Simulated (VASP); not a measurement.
Method: r2SCAN meta-GGA, VASP's PBE PAW potentials (set 64) (plane waves; VASP 6.6.1).

Input for VASP

### INCAR
```
SYSTEM = NbN
PREC = Accurate
ENCUT = 520
EDIFF = 1E-6
NELM = 100
ALGO = Normal
LREAL = .FALSE.
LASPH = .TRUE.
ISMEAR = 1
SIGMA = 0.1
METAGGA = R2SCAN
LMIXTAU = .TRUE.
LMAXMIX = 4
LWAVE = .FALSE.
LCHARG = .FALSE.
IBRION = 2
ISIF = 3
NSW = 60
EDIFFG = -0.02
```

### KPOINTS
```
Automatic
0
gamma
  11 11 5
```

### POSCAR
```
NbN
1.0
  2.9255120283   0.0000000000   0.0000000000
 -1.4627560142   2.5335679663   0.0000000000
  0.0000000000   0.0000000000   5.8481166313
Nb N
2 2
Cart
  0.0000000000   0.0000000000   0.0000000000
  0.0000000000   0.0000000000   2.9240583156
 -0.0000014628   1.6890461554   1.4620291578
  1.4627574769   0.8445218109   4.3860874735
```

POTCAR, in this order: Nb_sv N (PBE.64 set). Program: vasp_std.

Task: What does the run give for the energy per atom (σ→0), band gap (on the k-mesh)?

Result: 
```json
{
 "energy per atom (σ→0)": "-18.150 eV/atom",
 "band gap (on the k-mesh)": "none (metal, semimetal or under 0.01 eV)"
}
```

File OSZICAR:
```
...
DAV:  14    -0.725985439469E+02   -0.11381E-02   -0.10485E-03  3038   0.282E-01    0.342E-02
DAV:  15    -0.725981058718E+02    0.43808E-03   -0.64567E-04  2784   0.172E-01    0.279E-02
DAV:  16    -0.725984273748E+02   -0.32150E-03   -0.17665E-04  2544   0.120E-01    0.156E-02
DAV:  17    -0.725984357778E+02   -0.84030E-05   -0.18366E-05  2764   0.312E-02    0.719E-03
DAV:  18    -0.725984413022E+02   -0.55244E-05   -0.32358E-06  2110   0.160E-02    0.355E-03
DAV:  19    -0.725984337341E+02    0.75681E-05   -0.59235E-07  1692   0.797E-03    0.202E-03
DAV:  20    -0.725984346596E+02   -0.92548E-06   -0.20242E-07  1632   0.574E-03
   1 F= -.72598435E+02 E0= -.72598594E+02  d E =-.725984E+02
```

The structure was generated: NbN was put into the NiAs type type (P6_3/mmc), which need not be its known phase. It was relaxed first, which changed the volume by -31 %. The start is the result of an earlier pass.
